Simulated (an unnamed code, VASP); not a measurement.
# TaO2: VASP beside the unnamed code, part 2 of 2

Wanted: the spread between two codes on one cell, functional and k mesh. Of the first pair: The structure shown is the start of the unnamed-code relaxation below; VASP solves that cell, so the two are compared at the walk's first step.

VASP 6.6.1 and the unnamed code.

So far: Starting point; the unnamed code: relaxation, PBE; VASP: single point, PBE, start cell, pair 1.

**3. VASP: single point, PBE, start cell, pair 1 (continued)**

Level of this step: PBE; plane waves and PAW (Ta_pv, O) (VASP).

Numbers of over 12 decimals in the logs are rounded to 6 here.

Parts of OUTCAR (step 3):

```text
ion  position               nearest neighbor table
   1  0.000  0.000  0.321-   3 2.12   2 2.12   2 2.12   3 2.12   3 2.12   2 2.12
   2  0.333  0.667  0.365-   1 2.12   1 2.12   1 2.12
   3  0.667  0.333  0.278-   1 2.12   1 2.12   1 2.12

  LATTYP: Found a hexagonal cell.
 ALAT       =     2.9680000000
 C/A-ratio  =     9.7011081536

 Subroutine GETGRP returns: Found 12 space group operations
 (whereof  6 operations were pure point group operations)

The static configuration has the point symmetry C_3v.
 The point group associated with its full space group is D_3d.

 Found     12 irreducible k-points:

   k-points           NKPTS =     12   k-points in BZ     NKDIM =     12   number of bands    NBANDS=     17

   dimension x,y,z NGX =    24 NGY =   24 NGZ =  216
   dimension x,y,z NGXF=    48 NGYF=   48 NGZF=  432

   ENCUT  =  520.0 eV  38.22 Ry    6.18 a.u.   5.52  5.52 53.54*2*pi/ulx,y,z

   NELECT =      23.0000    total number of electrons

 k-points in reciprocal lattice and weights: Automatic mesh
   0.00000000  0.00000000  0.00000000       0.012
   0.11111111 -0.00000000  0.00000000       0.074
   0.22222222 -0.00000000  0.00000000       0.074
   0.33333333 -0.00000000  0.00000000       0.074
   0.44444444 -0.00000000  0.00000000       0.074
   0.11111111  0.11111111  0.00000000       0.074
   0.22222222  0.11111111  0.00000000       0.148
   0.33333333  0.11111111  0.00000000       0.148
   0.44444444  0.11111111  0.00000000       0.074
   0.22222222  0.22222222  0.00000000       0.074
   0.33333333  0.22222222  0.00000000       0.148
   0.33333333  0.33333333  0.00000000       0.025

 dipolmoment           0.000000      0.000000      0.000003 electrons x Angstroem

 average (electrostatic) potential at core
       1 -48.7483       2 -80.8254       3 -80.8254

 E-fermi :  -4.3165

 k-point     1 :       0.0000    0.0000    0.0000
  band No.  band energies     occupation
    ...
      7     -10.1967      2.00000
      8     -10.1967      2.00000
      9      -8.2261      2.00000
     10      -7.4810      2.00000
     11      -7.4810      2.00000
     12      -3.7129      0.00000
     13      -3.7129      0.00000
     14      -3.1343      0.00000
     15      -0.9972      0.00000
     16       0.6219      0.00000
    ...

 k-point     2 :       0.1111   -0.0000    0.0000
  band No.  band energies     occupation
    ...
      7     -10.4521      2.00000
      8     -10.0633      2.00000
      9      -8.1759      2.00000
     10      -7.9304      2.00000
     11      -7.7037      2.00000
     12      -3.9192      0.00000
     13      -3.3819      0.00000
     14      -3.0461      0.00000
     15      -0.4399      0.00000
     16       0.2414      0.00000
    ...

 k-point     3 :       0.2222   -0.0000    0.0000
  band No.  band energies     occupation
    ...
      8      -9.8232      2.00000
      9      -9.4621      2.00000
     10      -8.0510      2.00000
     11      -7.7123      2.00000
     12      -4.4412      1.99608
     13      -2.6336      0.00000
     14      -2.5939      0.00000
     15      -0.1133      0.00000
     16       1.0531      0.00000
     17       1.1699      0.00000

  Total        0.2869017      0.2869016     -4.3341323      0.0000000     -0.0000000      0.0000000
  in kB        2.0926669      2.0926663    -31.6132498      0.0000000     -0.0000000      0.0000000
  external PRESSURE =      -9.1426388 kB  Pullay stress =       0.0000000 kB

  energy-cutoff  :      520.00
  volume of cell :      219.66
      direct lattice vectors                 reciprocal lattice vectors
     2.968000000  0.000000000  0.000000000     0.336927224  0.194525053  0.000000000
    -1.484000000  2.570363000  0.000000000     0.000000000  0.389050107  0.000000000
     0.000000000  0.000000000 28.792889000     0.000000000  0.000000000  0.034730798

 POSITION                                       TOTAL-FORCE (eV/Angst)
 -----------------------------------------------------------------------------------
      0.00000      0.00000      9.24822         0.000000      0.000000      0.000000
      0.00000      1.71358     10.49644         0.000000     -0.000000     -1.715653
      1.48400      0.85679      8.00000        -0.000000      0.000000      1.715653
 -----------------------------------------------------------------------------------
    total drift:                               -0.000000     -0.001182      0.000106

  FREE ENERGIE OF THE ION-ELECTRON SYSTEM (eV)
  ---------------------------------------------------
  free  energy   TOTEN  =       -28.4402204105 eV

  energy  without entropy=      -28.4362550963  energy(sigma->0) =      -28.43823775

 vacuum level on the upper side and lower side of the slab         1.760         1.760

 total charge
# of ion       s       p       d       tot
------------------------------------------
    1        0.306   6.260   2.232   8.799
    2        1.579   3.400   0.000   4.980
    3        1.579   3.400   0.000   4.980
--------------------------------------------------
tot          3.465  13.061   2.232  18.758

[... 3 further parts left out ...]
```

This run has no spin polarisation. Its electron count is odd, so without a moment it is a metal by construction.

**4. Side by side**

Known differences besides the potentials themselves: the unnamed code cuts the interaction across the vacuum, VASP repeats the sheet with a dipole correction (LDIPOL); the data sets hold 25 valence electrons in the unnamed code (on its default PAW (the set named soft_2) files) and 23 in VASP; the cutoff is 420 eV in the unnamed code and 520 eV in VASP. Total energies have different zeros and are not compared.

Forces (eV/Å; atoms numbered as in POSCAR):

```csv
atom,"unnamed code x, y, z","VASP x, y, z"
Ta1,"0.000, 0.000, 0.000","0.000, 0.000, 0.000"
O2,"0.000, 0.000, -1.785","0.000, 0.000, -1.716"
O3,"0.000, 0.000, 1.785","0.000, 0.000, 1.716"
```

The forces differ by 33 meV/Å r.m.s., which is 4.1 % of the r.m.s. force of 0.809 eV/Å (both taken over all components). Where the cell holds vacuum, a pressure given here is an average over it and none of the material.

**5. The unnamed code: relaxation, PBE**

This run makes the geometry at which the two programs are then compared.

The structure compared here is the end of the unnamed-code relaxation.

This is the run of step 2 again, met here at its other cell.

**6. VASP: single point, PBE, relaxed cell, pair 2**

The same cell, functional, mesh and smearing now go to VASP, with its own data sets.

Input file INCAR:

```
SYSTEM = TaO2
PREC = Accurate
ENCUT = 520
EDIFF = 1E-06
NELM = 120
ISMEAR = -1
SIGMA = 0.02
LREAL = .FALSE.
ALGO = Normal
GGA = PE
NBANDS = 17
LASPH = .TRUE.
LORBIT = 11
LWAVE = .FALSE.
LCHARG = .FALSE.
ISIF = 2
LDIPOL = .TRUE.
IDIPOL = 3
DIPOL = 0.5 0.5 0.321
LVHAR = .TRUE.
GGA_COMPAT = .FALSE.
NELMDL = -8
```

Input file POSCAR:

```
TaO2
1.0
    3.0397947440      0.0000000000      0.0000000000
   -1.5198973720      2.6325394706      0.0000000000
    0.0000000000      0.0000000000     28.7928888076
Ta O
1 2
Direct
    0.0000000000      0.0000000000      0.3211981356
    0.3333333333      0.6666666667      0.3602235692
    0.6666666667      0.3333333333      0.2821727020
```

Input file KPOINTS:

```
Automatic mesh
0
Gamma
9 9 1
0 0 0
```

The projector-augmented-wave data sets are Ta_pv and O (PBE family, release 64).

Launch:

```sh
$ mpirun -np 1 vasp_std
```

What it wrote:

```text
[... set-up lines as in an earlier step ...]
 entering main loop
       N       E                     dE             d eps       ncg     rms          rms(c)
DAV:   1     0.174282155306E+03    0.17428E+03   -0.10666E+04   504   0.986E+02
DAV:   2    -0.961264799348E+01   -0.18389E+03   -0.17897E+03   561   0.242E+02
DAV:   3    -0.331170785358E+02   -0.23504E+02   -0.23290E+02   494   0.910E+01
DAV:   4    -0.335835262586E+02   -0.46645E+00   -0.46379E+00   613   0.134E+01
[...]
DAV:  21    -0.286544902920E+02   -0.64520E-05   -0.22226E-07   484   0.196E-03    0.264E-04
DAV:  22    -0.286544959489E+02   -0.56569E-05   -0.23517E-07   441   0.167E-03    0.218E-04
DAV:  23    -0.286544967716E+02   -0.82277E-06   -0.11078E-08   437   0.643E-04
   1 F= -.28654497E+02 E0= -.28652092E+02  d E =-.481036E-02
```

Parts of OUTCAR (step 6):

```text
  Total        0.2185254      0.2185254      0.0832972      0.0000000      0.0000000      0.0000000
  in kB        1.5195259      1.5195259      0.5792108      0.0000000      0.0000000      0.0000000
  external PRESSURE =       1.2060875 kB  Pullay stress =       0.0000000 kB

 POSITION                                       TOTAL-FORCE (eV/Angst)
 -----------------------------------------------------------------------------------
      0.00000      0.00000      9.24822         0.000000      0.000000      0.000000
     -0.00000      1.75503     10.37188         0.000000     -0.000000      0.059662
      1.51990      0.87751      8.12457        -0.000000      0.000000     -0.059662
 -----------------------------------------------------------------------------------
    total drift:                                0.000000      0.000000      0.000147

  FREE ENERGIE OF THE ION-ELECTRON SYSTEM (eV)
  ---------------------------------------------------
  free  energy   TOTEN  =       -28.6544967716 eV

  energy  without entropy=      -28.6496864114  energy(sigma->0) =      -28.65209159

[... 1 part as in an earlier step ...]

[... 2 further parts left out ...]
[key lines of the parts left out:]
E-fermi :  -3.4759
```

**7. Comparison**

What differs besides the data sets and the points named for the pairs above, as far as they apply: the data sets hold 25 valence electrons in the unnamed code (on its default PAW (the set named soft_2) files) and 23 in VASP. Total energies have different zeros and are not compared.

Forces (eV/Å; atoms numbered as in POSCAR):

```csv
atom,"unnamed code x, y, z","VASP x, y, z"
Ta1,"0.000, 0.000, 0.000","0.000, 0.000, 0.000"
O2,"0.000, 0.000, 0.003","0.000, 0.000, 0.060"
O3,"0.000, 0.000, -0.003","0.000, 0.000, -0.060"
```

The forces differ by 27 meV/Å r.m.s., where the r.m.s. force is 0.001 eV/Å in the unnamed code and 0.028 eV/Å in VASP: the atoms lie near their places of rest in the unnamed code, so a percentage would say little (all taken over all components). Where the cell holds vacuum, a pressure given here is an average over it and none of the material.

**8. Outcome**

| Quantity | Value |
| --- | --- |
| r.m.s. force difference (single point, PBE, start cell, pair 1) | 4.1 % of the r.m.s. force |
| r.m.s. force difference (single point, PBE, relaxed cell, pair 2) | 27 meV/Å |

In words: The r.m.s. force difference is 27 meV/Å (single point, PBE, relaxed cell, pair 2), beyond the 12 meV/Å picked in this series as the mark of a large difference. The data sets hold unlike numbers of valence electrons (25 in the unnamed code and 23 in VASP), so part of the differences may come from the potentials. What causes the difference of the single point, PBE, start cell, pair 1 pair stays open here. What causes the difference of the single point, PBE, relaxed cell, pair 2 pair stays open here. How closely two codes agree says nothing of how well the functional describes the real material.

[Lines on the potential files, build, host, timing and source positions are cut from VASP's logs without a mark.]

[Logs are printed without paths, hosts, clocks, repeated set-up lines and the standing remarks that a program may print on its own settings, such as how far it seeks lower states.]

[Hosts, paths, dates, database ids (printed as entryN), source tags and the programs' standing remarks are cut or masked in the printed files.]

[VASP runs that did not converge can be left out without a line of their own.]
